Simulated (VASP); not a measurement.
# ThP (Fm-3m) in VASP: vibrations by perturbation theory with PBEsol

Aim: the vibrations by perturbation theory of ThP with PBEsol.

All numbers are computed with VASP 6.6.1; they aren't measurements. Logs are shortened: lines on timing, memory, paths and dates and some standing lists are left out, and cuts for length are marked.

**1. The cell of the first run**

Symmetry: Fm-3m, No. 225, cubic system. Conventional cell: a = 5.801 Å, b = 5.801 Å, c = 5.801 Å, α = 90.00°, β = 90.00°, γ = 90.00°. Th (site symmetry m-3m) has 6 P at 2.90 Å within 3.8 Å. P (site symmetry m-3m) has 6 Th at 2.90 Å within 3.8 Å.

**2. Vibrations by perturbation theory, PBEsol**

Input file INCAR:

```
SYSTEM = ThP
PREC = Accurate
ENCUT = 500
EDIFF = 1E-8
ISMEAR = 1
SIGMA = 0.2
LREAL = .False.
LASPH = .True.
NELM = 200
ALGO = Normal
ISIF = 2
LWAVE = .False.
LCHARG = .False.
GGA = PS
NBANDS = 16
IBRION = 8
NSW = 1
GGA_COMPAT = .False.
LMAXMIX = 6
```

Input file KPOINTS:

```
regular mesh
0
Gamma
  10 10 10
  0 0 0
```

Input file POSCAR:

```
ThP
1.0
    0.0000000000      2.9005219563      2.9005219563
    2.9005219563      0.0000000000      2.9005219563
    2.9005219563      2.9005219563      0.0000000000
Th P
1 1
Direct
    0.5000000000      0.5000000000      0.5000000000
    0.0000000000      0.0000000000      0.0000000000
```

Potentials or basis: VASP PAW PBE potentials, release 64 (Th, P).

The run is started by

```bash
$ cat potpaw_PBE.64/Th/POTCAR potpaw_PBE.64/P/POTCAR > POTCAR
$ mpirun -np 1 vasp_std > vasp.out
```

OUTCAR:

```text
SYSTEM = ThP
   PREC = Accurate
   ENCUT = 500
   EDIFF = 1E-8
   ISMEAR = 1
   LREAL = .False.
   LASPH = .True.
   NELM = 200
   ISIF = 2
   GGA = PS
   IBRION = 8
   NSW = 1

 ion  position               nearest neighbor table
   1  0.500  0.500  0.500-   2 2.90   2 2.90   2 2.90   2 2.90   2 2.90   2 2.90
   2  0.000  0.000  0.000-   1 2.90   1 2.90   1 2.90   1 2.90   1 2.90   1 2.90

  LATTYP: Found a face centered cubic cell.
 ALAT       =     5.8010439126

  Lattice vectors:

 A1 = (   0.0000000000,   2.9005219563,   2.9005219563)
 A2 = (   2.9005219563,   0.0000000000,   2.9005219563)
 A3 = (   2.9005219563,   2.9005219563,   0.0000000000)

Analysis of symmetry for initial positions (statically):
=====================================================================
 Subroutine PRICEL returns:
 Original cell was already a primitive cell.

 Routine SETGRP: Setting up the symmetry group for a
 face centered cubic supercell.

 Subroutine GETGRP returns: Found 48 space group operations
 (whereof 48 operations were pure point group operations)
 out of a pool of 48 trial point group operations.

The static configuration has the point symmetry O_h .

Analysis of symmetry for dynamics (positions and initial velocities):
=====================================================================
 Subroutine PRICEL returns:
 Original cell was already a primitive cell.

 Routine SETGRP: Setting up the symmetry group for a
 face centered cubic supercell.

 Subroutine GETGRP returns: Found 48 space group operations
 (whereof 48 operations were pure point group operations)
 out of a pool of 48 trial point group operations.

The dynamic configuration has the point symmetry O_h .

 Subroutine INISYM returns: Found 48 space group operations
 (whereof 48 operations are pure point group operations),
 and found     1 'primitive' translations

----------------------------------------------------------------------------------------

                                     Primitive cell

  volume of cell :      48.8043

  direct lattice vectors                    reciprocal lattice vectors
     0.000000000  2.900521956  2.900521956    -0.172382767  0.172382767  0.172382767
     2.900521956  0.000000000  2.900521956     0.172382767 -0.172382767  0.172382767
     2.900521956  2.900521956  0.000000000     0.172382767  0.172382767 -0.172382767

  length of vectors
     4.101957489  4.101957489  4.101957489     0.298575710  0.298575710  0.298575710

  position of ions in fractional coordinates (direct lattice)
     0.500000000  0.500000000  0.500000000
     0.000000000  0.000000000  0.000000000

  ion indices of the primitive-cell ions
   primitive index   ion index
                 1           1
                 2           2

----------------------------------------------------------------------------------------

 KPOINTS: regular mesh

Automatic generation of k-mesh.
 Grid dimensions read from file:
 generate k-points for:   10   10   10

 Generating k-lattice:

  Cartesian coordinates                     Fractional coordinates (reciprocal lattice)
    -0.017238277  0.017238277  0.017238277     0.100000000  0.000000000  0.000000000
     0.017238277 -0.017238277  0.017238277     0.000000000  0.100000000  0.000000000
     0.017238277  0.017238277 -0.017238277     0.000000000  0.000000000  0.100000000

  Length of vectors
     0.029857571  0.029857571  0.029857571

[... 76 lines left out ...]
  Thomas-Fermi vector in A             =   2.288529
   LORBIT       =      0    0 simple, 1 ext, 2 COOP (PROOUT), +10 PAW based schemes
   GGA     = PS    functional components
   LHFCALC =     F    Hartree Fock is set to
   AEXX    =    0.0000 exact exchange contribution
   IVDW    =     0    specifies the selected vdW correction
   LEPSILON=     F    determine dielectric tensor
   LRPA    =     F    only Hartree local field effects (RPA)
 non-spin polarized calculation
 Methfessel and Paxton  Order N= 1 SIGMA  =   0.20
  energy-cutoff  :      500.00
  volume of cell :       48.80
 maximum number of plane-waves:      1266
 NGX is ok and might be reduce to    30
   NGX = 15   NGY = 15   NGZ = 15

--------------------------------------- Ionic step        1  -------------------------------------------

 number of electron      16.9999999 magnetization

 Free energy of the ion-electron system (eV)
  ---------------------------------------------------
  ext. energy  EPLUGINS =         0.00000000
  ---------------------------------------------------
  free energy    TOTEN  =       -17.00270111 eV

  energy without entropy =      -17.00145078  energy(sigma->0) =      -17.00228433

 E-fermi :   7.6414     XC(G=0): -10.8326

 val. band max:        7.5826656172   @ k =  -0.1000   0.1000   0.0000
 cond. band min:       7.6428689587   @ k =   0.2000   0.0000   0.0000
 fundamental gap:      0.0602033415
 Fermi energy:         7.6414455919

 k-point     1 :       0.0000    0.0000    0.0000
  band No.  band energies     occupation
      1     -31.9047      2.00000
      2      -9.5838      2.00000
      3      -9.5838      2.00000
      4      -9.5838      2.00000
      5      -3.4671      2.00000
      6       5.9767      2.00000
[... 433 lines left out ...]
      3      -9.8685      2.00000
      4      -9.8356      2.00000
      5      -2.4922      2.00000
      6       4.3261      2.00000
[... 8 lines left out ...]
     15      10.5238     -0.00000
     16      11.2756     -0.00000

 [... further k-points ...]

------------------------ aborting loop because EDIFF is reached ----------------------------------------

  FORCE on cell =-STRESS in cart. coord.  units (eV):
  Direction    XX          YY          ZZ          XY          YZ          ZX
  --------------------------------------------------------------------------------------
  -------------------------------------------------------------------------------------
  Total        0.0328174      0.0328174      0.0328174     -0.0000000      0.0000000      0.0000000
  in kB        1.0773474      1.0773474      1.0773474     -0.0000000      0.0000000      0.0000000
  external PRESSURE =       1.0773474 kB  Pullay stress =       0.0000000 kB

 VOLUME and BASIS-vectors are now :
 -----------------------------------------------------------------------------
  energy-cutoff  :      500.00
  volume of cell :       48.80
      direct lattice vectors                 reciprocal lattice vectors
     0.000000000  2.900521956  2.900521956    -0.172382767  0.172382767  0.172382767
     2.900521956  0.000000000  2.900521956     0.172382767 -0.172382767  0.172382767
     2.900521956  2.900521956  0.000000000     0.172382767  0.172382767 -0.172382767

 POSITION                                       TOTAL-FORCE (eV/Angst)
 -----------------------------------------------------------------------------------
      2.90052      2.90052      2.90052        -0.000000     -0.000000      0.000000
      0.00000      0.00000      0.00000         0.000000      0.000000      0.000000
 -----------------------------------------------------------------------------------
    total drift:                               -0.000000     -0.000000      0.000000

  FREE ENERGIE OF THE ION-ELECTRON SYSTEM (eV)
  ---------------------------------------------------
  free  energy   TOTEN  =       -17.0027011092 eV

  energy  without entropy=      -17.0014507817  energy(sigma->0) =      -17.00228433

[... ionic steps 2 to 3 ...]

--------------------------------------- Ionic step        4  -------------------------------------------

------------------------ aborting loop because EDIFF is reached ----------------------------------------

[... ionic steps 5 to 6 ...]

--------------------------------------- Ionic step        7  -------------------------------------------

 Free energy of the ion-electron system (eV)
  ---------------------------------------------------
  ---------------------------------------------------
  free energy    TOTEN  =        -0.05076859 eV

  energy without entropy =       -0.05076859

------------------------ aborting loop because EDIFF is reached ----------------------------------------

 INTERNAL STRAIN TENSOR  FOR ION    2  DIRECTION 1   (eV/Angst):
 -----------------------------------------------------------------------------
    -0.00639  0.00000  0.00000
     0.00000 -0.00124  0.00000
    -0.00000  0.00000 -0.00124

 INTERNAL STRAIN TENSOR FOR ION    2 for displacements in x,y,z  (eV/Angst):
          X           Y           Z          XY          YZ          ZX
  --------------------------------------------------------------------------------
  x     0.00000     0.00000     0.00000     0.00000     0.00000     0.00000
  y     0.00000     0.00000     0.00000     0.00000     0.00000     0.00000
  z     0.00000     0.00000     0.00000     0.00000     0.00000     0.00000

 SECOND DERIVATIVES (NOT SYMMETRIZED)
 ------------------------------------
               1X          1Y          1Z          2X          2Y          2Z
  1X    -8.362487    0.000000    0.000000    8.362487    0.000000    0.000000
  1Y     0.000000   -8.362487    0.000000    0.000000    8.362487    0.000000
  1Z     0.000000    0.000000   -8.362487    0.000000    0.000000    8.362487
  2X     8.366355    0.000000    0.000000   -8.366355    0.000000    0.000000
  2Y     0.000000    8.366355    0.000000    0.000000   -8.366355    0.000000
  2Z     0.000000    0.000000    8.366355    0.000000    0.000000   -8.366355

 Eigenvectors and eigenvalues of the dynamical matrix
 ----------------------------------------------------

   1 f  =    8.650008 THz    54.349604 2PiTHz  288.533214 cm-1    35.773543 meV
             X         Y         Z           dx          dy          dz
      2.900522  2.900522  2.900522    -0.343101   -0.000000    0.000000
      0.000000  0.000000  0.000000     0.939299   -0.000000    0.000000
[... 21 lines left out ...]
   6 f/i=    0.000645 THz     0.004050 2PiTHz    0.021502 cm-1     0.002666 meV
             X         Y         Z           dx          dy          dz
      2.900522  2.900522  2.900522     0.901488    0.262013   -0.030844
      0.000000  0.000000  0.000000     0.329289    0.095706   -0.011266

--------------------------------------------------------------------------------------------------------

 ELASTIC MODULI CONTR FROM IONIC RELAXATION (kBar)
 Direction    XX          YY          ZZ          XY          YZ          ZX
 --------------------------------------------------------------------------------
 XX           0.0000      0.0000      0.0000      0.0000      0.0000      0.0000
 YY           0.0000      0.0000      0.0000      0.0000      0.0000      0.0000
 ZZ           0.0000      0.0000      0.0000      0.0000      0.0000      0.0000
 XY           0.0000      0.0000      0.0000      0.0000      0.0000      0.0000
 YZ           0.0000      0.0000      0.0000      0.0000      0.0000      0.0000
 ZX           0.0000      0.0000      0.0000      0.0000      0.0000      0.0000
 --------------------------------------------------------------------------------
```

Run time: 18 min. Hardware: 1 thread of Intel Xeon 8259CL, shared host; peak memory 0.36 GiB.

What came out:

```
Highest phonon frequency at Γ : 289 cm⁻¹
```

Phonon frequencies in cm⁻¹ (negative: imaginary):
```
              q point        frequencies
(0.000, 0.000, 0.000)  0 0 0 289 289 289
```

Caveat: the PAW data sets were made with another functional, which shifts forces and pressure a little; spin-orbit coupling is left out, which moves the levels of the heavy elements.
